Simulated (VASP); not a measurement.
A convergence study with VASP on Cs (bcc): a few settings are varied, all else stays as given below, so the limit is that of these other settings. The cell's lengths are 1 % over those of the tabulated start, and its pressure is close to zero at the highest cut-off.

```xyz
1
Lattice="-3.0805 3.0805 3.0805 3.0805 -3.0805 3.0805 3.0805 3.0805 -3.0805" Properties=species:S:1:pos:R:3 pbc="T T T"
Cs     0.0000     0.0000     0.0000
```

Calculation: PBE GGA, VASP's PBE PAW potentials (set 64) (plane waves; VASP 6.6.1). The last row used: ADDGRID = .TRUE., 500 eV cut-off, 10×10×10 Γ-centred mesh, first-order Methfessel-Paxton smearing of 0.10 eV, potentials Cs_sv.

| setting | E (eV/atom) | pressure (GPa) | plane waves |
|---|---|---|---|
| ADDGRID = unset, ENCUT = 200, PREC = Low | -0.8437 | -0.18 | 767 |
| ADDGRID = unset, ENCUT = 200, PREC = Normal | -0.8445 | -0.18 | 767 |
| ADDGRID = .TRUE., ENCUT = 200, PREC = Normal | -0.8448 | -0.18 | 767 |
| ADDGRID = .TRUE., ENCUT = 200, PREC = Accurate | -0.8441 | -0.18 | 767 |
| ADDGRID = unset, ENCUT = 300, PREC = Low | -0.8452 | -0.03 | 1409 |
| ADDGRID = unset, ENCUT = 300, PREC = Normal | -0.8461 | -0.02 | 1409 |
| ADDGRID = .TRUE., ENCUT = 300, PREC = Normal | -0.8461 | -0.02 | 1409 |
| ADDGRID = .TRUE., ENCUT = 300, PREC = Accurate | -0.8461 | -0.02 | 1409 |
| ADDGRID = unset, ENCUT = 400, PREC = Low | -0.8450 | -0.01 | 2139 |
| ADDGRID = unset, ENCUT = 400, PREC = Normal | -0.8458 | -0.01 | 2139 |
| ADDGRID = .TRUE., ENCUT = 400, PREC = Normal | -0.8458 | -0.01 | 2139 |
| ADDGRID = .TRUE., ENCUT = 400, PREC = Accurate | -0.8458 | -0.01 | 2139 |
| ADDGRID = unset, ENCUT = 500, PREC = Low | -0.8471 | 0.00 | 3043 |
| ADDGRID = unset, ENCUT = 500, PREC = Normal | -0.8459 | 0.00 | 3043 |
| ADDGRID = .TRUE., ENCUT = 500, PREC = Normal | -0.8459 | 0.00 | 3043 |
| ADDGRID = .TRUE., ENCUT = 500, PREC = Accurate | -0.8459 | 0.00 | 3043 |

With PREC = Low the energy still scatters at the higher cut-offs, while with Normal and Accurate it settles.

Left out are rungs that failed or repeat a setting and relaxations that didn't move; long series are thinned to 24 rows.

The compound is Cs in the bcc structure. The cell was not relaxed at this level.
